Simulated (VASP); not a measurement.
All values below come from PBE GGA, VASP's PBE PAW potentials (set 64) (plane waves; VASP 6.6.1).

VASP input:

### POSCAR
```
Ca
1
    0.0000000000     2.8333030000     2.8333030000
    2.8333030000     0.0000000000     2.8333030000
    2.8333030000     2.8333030000     0.0000000000
Ca
1
Direct
  0.0000000000   0.0000000000   0.0000000000
```

### KPOINTS
```
Automatic mesh
0
Gamma
10 10 10
0 0 0
```

**INCAR**
```
ALGO  =  Normal
EDIFF  =  1E-6
ENCUT  =  180
GGA  =  PE
ISIF  =  2
ISMEAR  =  0
LASPH  =  .True.
LCHARG  =  .False.
LREAL  =  .False.
LWAVE  =  .False.
NELM  =  100
PREC  =  Accurate
SIGMA  =  0.272
SYSTEM  =  Ca
```

POTCAR, in this order: Ca_sv (PBE.64 set). Program: vasp_std.

Output

File OUTCAR:
```
 ion  position               nearest neighbor table
   1  0.000  0.000  0.000-
  LATTYP: Found a face centered cubic cell.
 ALAT       =     5.6666060000
 Subroutine PRICEL returns:
 Original cell was already a primitive cell.
 Subroutine GETGRP returns: Found 48 space group operations
The static configuration has the point symmetry O_h .
The dynamic configuration has the point symmetry O_h .
 Subroutine INISYM returns: Found 48 space group operations
 Subroutine IBZKPT returns following result:
 Found     47 irreducible k-points:

 Following reciprocal coordinates:
            Coordinates               Weight
  0.000000  0.000000  0.000000      1.000000
  0.100000  0.000000  0.000000      8.000000
  0.200000  0.000000  0.000000      8.000000
  0.300000  0.000000  0.000000      8.000000
  0.400000  0.000000  0.000000      8.000000
  0.500000  0.000000  0.000000      4.000000
  0.100000  0.100000  0.000000      6.000000
  0.200000  0.100000  0.000000     24.000000
  0.300000  0.100000  0.000000     24.000000
  0.400000  0.100000  0.000000     24.000000
...
```

**OSZICAR**
```
       N       E                     dE             d eps       ncg     rms          rms(c)
DAV:   1     0.114492989915E+02    0.11449E+02   -0.34827E+03  1182   0.476E+02
DAV:   2    -0.199030861870E+01   -0.13440E+02   -0.13391E+02   963   0.103E+02
DAV:   3    -0.219601285294E+01   -0.20570E+00   -0.20091E+00  1439   0.980E+00
DAV:   4    -0.219720668464E+01   -0.11938E-02   -0.11934E-02  1139   0.614E-01
DAV:   5    -0.219721657082E+01   -0.98862E-05   -0.98839E-05  1450   0.302E-02    0.312E+00
DAV:   6    -0.217015982391E+01    0.27057E-01   -0.72425E-03   944   0.762E-01    0.183E+00
DAV:   7    -0.218354777102E+01   -0.13388E-01   -0.96874E-03   910   0.798E-01    0.702E-02
DAV:   8    -0.218384013564E+01   -0.29236E-03   -0.14002E-03  1059   0.324E-01    0.377E-02
DAV:   9    -0.218390003216E+01   -0.59897E-04   -0.10918E-04  1287   0.668E-02    0.179E-02
DAV:  10    -0.218390704326E+01   -0.70111E-05   -0.30444E-05  1333   0.558E-02    0.808E-03
DAV:  11    -0.218390507234E+01    0.19709E-05   -0.14303E-06  1128   0.118E-02    0.139E-03
DAV:  12    -0.218390485999E+01    0.21235E-06   -0.58450E-08   557   0.208E-03
   1 F= -.21839049E+01 E0= -.21610524E+01  d E =-.457049E-01
```

### OUTCAR
```
------------------------ aborting loop because EDIFF is reached ----------------------------------------
  FORCE on cell =-STRESS in cart. coord.  units (eV):
  Direction    XX          YY          ZZ          XY          YZ          ZX
  --------------------------------------------------------------------------------------
  Total       -2.5723957     -2.5723957     -2.5723957      0.0000000      0.0000000     -0.0000000
  in kB      -90.6023147    -90.6023147    -90.6023147      0.0000000      0.0000000     -0.0000000
  external PRESSURE =     -90.6023147 kB  Pullay stress =       0.0000000 kB
  volume of cell :       45.49
      direct lattice vectors                 reciprocal lattice vectors
     0.000000000  2.833303000  2.833303000    -0.176472478  0.176472478  0.176472478
     2.833303000  0.000000000  2.833303000     0.176472478 -0.176472478  0.176472478
     2.833303000  2.833303000  0.000000000     0.176472478  0.176472478 -0.176472478
 POSITION                                       TOTAL-FORCE (eV/Angst)
 -----------------------------------------------------------------------------------
      0.00000      0.00000      0.00000         0.000000     -0.000000      0.000000
 -----------------------------------------------------------------------------------
    total drift:                               -0.000000     -0.000000     -0.000000
  FREE ENERGIE OF THE ION-ELECTRON SYSTEM (eV)
  ---------------------------------------------------
  free  energy   TOTEN  =        -2.1839048600 eV

  energy  without entropy=       -2.1381999813  energy(sigma->0) =       -2.16105242
```
(Selected blocks of OUTCAR.)

At this cut-off the stress carries a Pulay error, which pulls relaxed volumes low.

The structure is fcc Ca from a computed database's entry, with the cell scaled away from its equilibrium volume, so part of the stress is real strain; how it stands against other phases isn't given here. The cell was not relaxed at this level. The run is one of a series of settings (ENCUT = 180 against the base run), some of them coarse on purpose.
